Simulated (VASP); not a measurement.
All values below come from PBEsol GGA, VASP's PBE PAW potentials (set 64) (plane waves; VASP).

VASP input:

File KPOINTS:
```
Regular mesh
0
G
8 8 4
0 0 0
```

**POSCAR**
```
ZnS
1.0
  1.8917461103  -3.2766003368   0.0000000000
  1.8917461103   3.2766003368   0.0000000000
  0.0000000000   0.0000000000   6.1999592674
Zn S
2 2
Cartesian
  1.8917461103  -1.0922022967   2.7124821795
  1.8917461103   1.0922022967  -0.3874974542
  1.8917461103  -1.0922022967   5.8124618132
  1.8917461103   1.0922022967   2.7124821795
```

### INCAR
```
# general
SYSTEM    =  ZnS
PREC      =  Accurate
ENCUT     =  400
LREAL     =  .False.
LASPH     =  .True.

# electronic loop
EDIFF     =  1E-7
NELM      =  100
ALGO      =  Normal
LMAXMIX   =  4

# smearing
ISMEAR    =  0
SIGMA     =  0.01

# functional
GGA       =  PS

# ions
ISIF      =  2

# output
LWAVE     =  .False.
LCHARG    =  .False.

# other
LCALCPOL  =  .True.
DIPOL     =  0.123 0.137 0.151
```

POTCAR, in this order: Zn S (PBE.64 set). Program: vasp_std.

What VASP printed:

OSZICAR:
```
       N       E                     dE             d eps       ncg     rms          rms(c)
DAV:   1     0.211750292204E+03    0.21175E+03   -0.15101E+04  1320   0.166E+03
DAV:   2     0.428669171077E+01   -0.20746E+03   -0.20164E+03  1416   0.338E+02
DAV:   3    -0.148579073849E+02   -0.19145E+02   -0.19089E+02  1536   0.110E+02
DAV:   4    -0.153035063139E+02   -0.44560E+00   -0.44496E+00  1590   0.169E+01
DAV:   5    -0.153118041370E+02   -0.82978E-02   -0.82972E-02  1566   0.236E+00    0.115E+01
DAV:   6    -0.142836483786E+02    0.10282E+01   -0.29166E+00  1848   0.529E+01    0.882E+00
DAV:   7    -0.143171415688E+02   -0.33493E-01   -0.24068E+00  1374   0.943E+00    0.377E+00
DAV:   8    -0.142932497372E+02    0.23892E-01   -0.10891E-01  1852   0.474E+00    0.122E+00
DAV:   9    -0.142919526170E+02    0.12971E-02   -0.29894E-02  1788   0.293E+00    0.304E-01
DAV:  10    -0.142920674883E+02   -0.11487E-03   -0.13951E-03  1552   0.482E-01    0.244E-01
DAV:  11    -0.142922290581E+02   -0.16157E-03   -0.35576E-04  1488   0.258E-01    0.202E-01
DAV:  12    -0.142922145240E+02    0.14534E-04   -0.13933E-04  1658   0.124E-01    0.291E-02
DAV:  13    -0.142922171609E+02   -0.26369E-05   -0.59990E-06  1494   0.223E-02    0.138E-02
DAV:  14    -0.142922176980E+02   -0.53709E-06   -0.14484E-06  1476   0.187E-02    0.615E-03
DAV:  15    -0.142922173918E+02    0.30620E-06   -0.56237E-07  1704   0.990E-03    0.218E-03
DAV:  16    -0.142922173497E+02    0.42130E-07   -0.16427E-07   980   0.264E-03
   1 F= -.14292217E+02 E0= -.14292217E+02  d E =-.139774E-49
```

OUTCAR:
```
------------------------ aborting loop because EDIFF is reached ----------------------------------------
  FORCE on cell =-STRESS in cart. coord.  units (eV):
  Direction    XX          YY          ZZ          XY          YZ          ZX
  --------------------------------------------------------------------------------------
  Total        4.3779987      4.3779986     -0.4079111      0.0000000      0.0000000      0.0000000
  in kB       91.2601241     91.2601218     -8.5029750      0.0000000      0.0000000      0.0000000
  external PRESSURE =      58.0057570 kB  Pullay stress =       0.0000000 kB
  volume of cell :       76.86
      direct lattice vectors                 reciprocal lattice vectors
     1.891746110 -3.276600337  0.000000000     0.264306081 -0.152597189  0.000000000
     1.891746110  3.276600337  0.000000000     0.264306081  0.152597189  0.000000000
     0.000000000  0.000000000  6.199959267     0.000000000  0.000000000  0.161291382
 POSITION                                       TOTAL-FORCE (eV/Angst)
 -----------------------------------------------------------------------------------
      1.89175     -1.09220      2.71248         0.000000     -0.000000     -0.000000
      1.89175      1.09220      5.81246         0.000000      0.000000     -0.000000
      1.89175     -1.09220      5.81246         0.000000     -0.000000      0.000000
      1.89175      1.09220      2.71248        -0.000000      0.000000     -0.000000
 -----------------------------------------------------------------------------------
    total drift:                                0.000000      0.000976      0.000030
  FREE ENERGIE OF THE ION-ELECTRON SYSTEM (eV)
  ---------------------------------------------------
  free  energy   TOTEN  =       -14.2922173497 eV

  energy  without entropy=      -14.2922173497  energy(sigma->0) =      -14.29221735

            Ionic dipole moment: p[ion]=(   -17.70674    -1.65141     8.14675 ) |e| Angst

 Total electronic dipole moment: p[elc]=(    -0.00001     0.00001    -4.64997 ) |e| Angst
```
(Selected blocks of OUTCAR.)

The compound is ZnS in the wurtzite structure, the high-temperature form. It was relaxed first.
